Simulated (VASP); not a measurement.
Level of theory: PBE GGA with spin-orbit coupling, VASP's PBE PAW potentials (set 64) (plane waves; VASP).

VASP input:

File KPOINTS:
```
Automatic mesh
0
Gamma
6 6 6
0 0 0
```

### KPOINTS_OPT
```
k-points along high-symmetry lines
8
Line-mode
Reciprocal
  0.000000   0.000000   0.000000 ! GAMMA
  0.000000   0.500000   0.000000 ! X

  0.000000   0.500000   0.000000 ! X
  0.500000   0.500000   0.000000 ! M

  0.500000   0.500000   0.000000 ! M
  0.000000   0.000000   0.000000 ! GAMMA

  0.000000   0.000000   0.000000 ! GAMMA
  0.500000   0.500000   0.500000 ! R

  0.500000   0.500000   0.500000 ! R
  0.000000   0.500000   0.000000 ! X

  0.500000   0.500000   0.500000 ! R
  0.500000   0.500000   0.000000 ! M
```

**POSCAR**
```
Ag2O
1
    4.8110627671     0.0000000000     0.0000000000
    0.0000000000     4.8110627671     0.0000000000
    0.0000000000     0.0000000000     4.8110627671
Ag O
4 2
Direct
  0.7500000000   0.2500000000   0.7500000000
  0.2500000000   0.7500000000   0.7500000000
  0.7500000000   0.7500000000   0.2500000000
  0.2500000000   0.2500000000   0.2500000000
  0.0000000000   0.0000000000   0.0000000000
  0.5000000000   0.5000000000   0.5000000000
```

**INCAR**
```
ALGO  =  Normal
EDIFF  =  1E-6
ENCUT  =  520
GGA  =  PE
GGA_COMPAT  =  F
ISMEAR  =  0
LASPH  =  T
LCHARG  =  F
LMAXMIX  =  4
LREAL  =  F
LSORBIT  =  T
LWAVE  =  F
MAGMOM  =  0 0 0 0 0 0 0 0 0 0 0 0 0 0 0 0 0 0
NELM  =  100
PREC  =  Accurate
SIGMA  =  0.05
SYSTEM  =  Ag2O
```

POTCAR, in this order: Ag O (PBE.64 set). Program: vasp_ncl.

Question: What will the output report for the number of irreducible k-points (NKPTS), number of bands (NBANDS), largest plane-wave count, number of space-group operations, FFT grid (NGX, NGY, NGZ)?

Answer: 
* **number of irreducible k-points (NKPTS)**: 20
* **number of bands (NBANDS)**: 66
* **largest plane-wave count**: 6056
* **number of space-group operations**: 48
* **FFT grid (NGX, NGY, NGZ)**: 36 × 36 × 36

The compound is Ag2O in the cuprite structure. It was relaxed first, which changed the volume by +5 %.
